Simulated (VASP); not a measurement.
Method: LDA (Ceperley-Alder, Perdew-Zunger), VASP's LDA PAW potentials (set 64) (plane waves; VASP).

The input files of a VASP run:

**POSCAR**
```
SbSI
1
    8.2917115374     0.0000000000     0.0000000000
    0.0000000000     4.0099483434     0.0000000000
    0.0000000000     0.0000000000     9.9666108578
Sb S I
4 4 4
Direct
  0.6271522472   0.7500000000   0.3748578973
  0.3728477528   0.2500000000   0.6251421027
  0.8728477528   0.2500000000   0.8748578973
  0.1271522472   0.7500000000   0.1251421027
  0.8405679666   0.7500000000   0.0480349990
  0.1594320334   0.2500000000   0.9519650010
  0.6594320334   0.2500000000   0.5480349990
  0.3405679666   0.7500000000   0.4519650010
  0.0133298437   0.7500000000   0.6697120017
  0.9866701563   0.2500000000   0.3302879983
  0.4866701563   0.2500000000   0.1697120017
  0.5133298437   0.7500000000   0.8302879983
```

**INCAR**
```
SYSTEM = SbSI
PREC = Accurate
ENCUT = 400
EDIFF = 1E-7
NELM = 100
ALGO = Normal
LREAL = .FALSE.
LASPH = .TRUE.
ISMEAR = -5
LMAXMIX = 4
LWAVE = .FALSE.
LCHARG = .TRUE.
LORBIT = 11
NEDOS = 601
ISIF = 2
LEFG = .TRUE.
```

### KPOINTS
```
Automatic mesh
0
Gamma
3 6 3
0 0 0
```

POTCAR, in this order: Sb S I (LDA.64 set). Program: vasp_std.

What VASP printed:

**OSZICAR**
```
       N       E                     dE             d eps       ncg     rms          rms(c)
DAV:   1     0.416863264024E+03    0.41686E+03   -0.23640E+04  1376   0.113E+03
DAV:   2    -0.546037719312E+01   -0.42232E+03   -0.41449E+03  1715   0.208E+02
DAV:   3    -0.502347015222E+02   -0.44774E+02   -0.44356E+02  1591   0.768E+01
DAV:   4    -0.516940078818E+02   -0.14593E+01   -0.14526E+01  1832   0.148E+01
DAV:   5    -0.517305093157E+02   -0.36501E-01   -0.36460E-01  1792   0.259E+00    0.149E+01
DAV:   6    -0.501354828515E+02    0.15950E+01   -0.44115E+00  1677   0.722E+00    0.104E+01
DAV:   7    -0.501331324385E+02    0.23504E-02   -0.12941E+00  1632   0.374E+00    0.337E+00
DAV:   8    -0.501074159405E+02    0.25716E-01   -0.12197E-01  1768   0.139E+00    0.118E+00
DAV:   9    -0.501065988112E+02    0.81713E-03   -0.20877E-02  1648   0.664E-01    0.346E-01
DAV:  10    -0.501066799590E+02   -0.81148E-04   -0.29468E-03  1832   0.191E-01    0.150E-01
DAV:  11    -0.501066081544E+02    0.71805E-04   -0.61358E-04  1768   0.101E-01    0.772E-02
DAV:  12    -0.501066064102E+02    0.17441E-05   -0.11912E-04  1608   0.449E-02    0.519E-02
DAV:  13    -0.501066053466E+02    0.10636E-05   -0.10992E-05  1792   0.122E-02    0.108E-02
DAV:  14    -0.501066045782E+02    0.76849E-06   -0.27994E-06  1832   0.619E-03    0.868E-03
DAV:  15    -0.501066045559E+02    0.22231E-07   -0.98553E-07  1576   0.365E-03
   1 F= -.50106605E+02 E0= -.50106605E+02  d E =0.000000E+00
```

File OUTCAR:
```
------------------------ aborting loop because EDIFF is reached ----------------------------------------
  FORCE on cell =-STRESS in cart. coord.  units (eV):
  Direction    XX          YY          ZZ          XY          YZ          ZX
  --------------------------------------------------------------------------------------
  Total       -0.0474320      0.0034120     -0.1397135      0.0000000      0.0000000      0.0000000
  in kB       -0.2293252      0.0164962     -0.6754892      0.0000000      0.0000000      0.0000000
  external PRESSURE =      -0.2961061 kB  Pullay stress =       0.0000000 kB
  volume of cell :      331.38
      direct lattice vectors                 reciprocal lattice vectors
     8.291711537  0.000000000  0.000000000     0.120602362  0.000000000  0.000000000
     0.000000000  4.009948343  0.000000000     0.000000000  0.249379771  0.000000000
     0.000000000  0.000000000  9.966610858     0.000000000  0.000000000  0.100335010
  FREE ENERGIE OF THE ION-ELECTRON SYSTEM (eV)
  ---------------------------------------------------
  free  energy   TOTEN  =       -50.1066045559 eV

  energy  without entropy=      -50.1066045559  energy(sigma->0) =      -50.10660456

 total charge

# of ion       s       p       d       tot
------------------------------------------
    1        1.308   0.924   0.075   2.307
    2        1.308   0.924   0.075   2.307
    3        1.308   0.924   0.075   2.307
    4        1.308   0.924   0.075   2.307
    5        1.371   2.297   0.000   3.668
    6        1.371   2.297   0.000   3.668
    7        1.371   2.297   0.000   3.668
    8        1.371   2.297   0.000   3.668
    9        1.526   2.738   0.020   4.284
   10        1.526   2.738   0.020   4.284
   11        1.526   2.738   0.020   4.284
   12        1.526   2.738   0.020   4.284
--------------------------------------------------
tot         16.822  23.837   0.379  41.037

 Electric field gradients after diagonalization (V/A^2)
 (convention: |V_zz| > |V_xx| > |V_yy|)
----------------------------------------------------------------------
 ion       V_xx      V_yy      V_zz     asymmetry (V_yy - V_xx)/ V_zz
----------------------------------------------------------------------
   1      83.962    64.780  -148.742       0.129
   2      83.962    64.780  -148.742       0.129
   3      83.962    64.780  -148.742       0.129
   4      83.962    64.780  -148.742       0.129
   5      52.699     7.250   -59.949       0.758
   6      52.699     7.250   -59.949       0.758
   7      52.699     7.250   -59.949       0.758
   8      52.699     7.250   -59.949       0.758
   9     239.068    46.657  -285.725       0.673
  10     239.068    46.657  -285.725       0.673
  11     239.068    46.657  -285.725       0.673
  12     239.068    46.657  -285.725       0.673
```
(Selected blocks of OUTCAR.)

The structure comes from a computed database's SbSI entry (Pnma), a phase known from measurement. It was relaxed first, which changed the volume by -13 %.
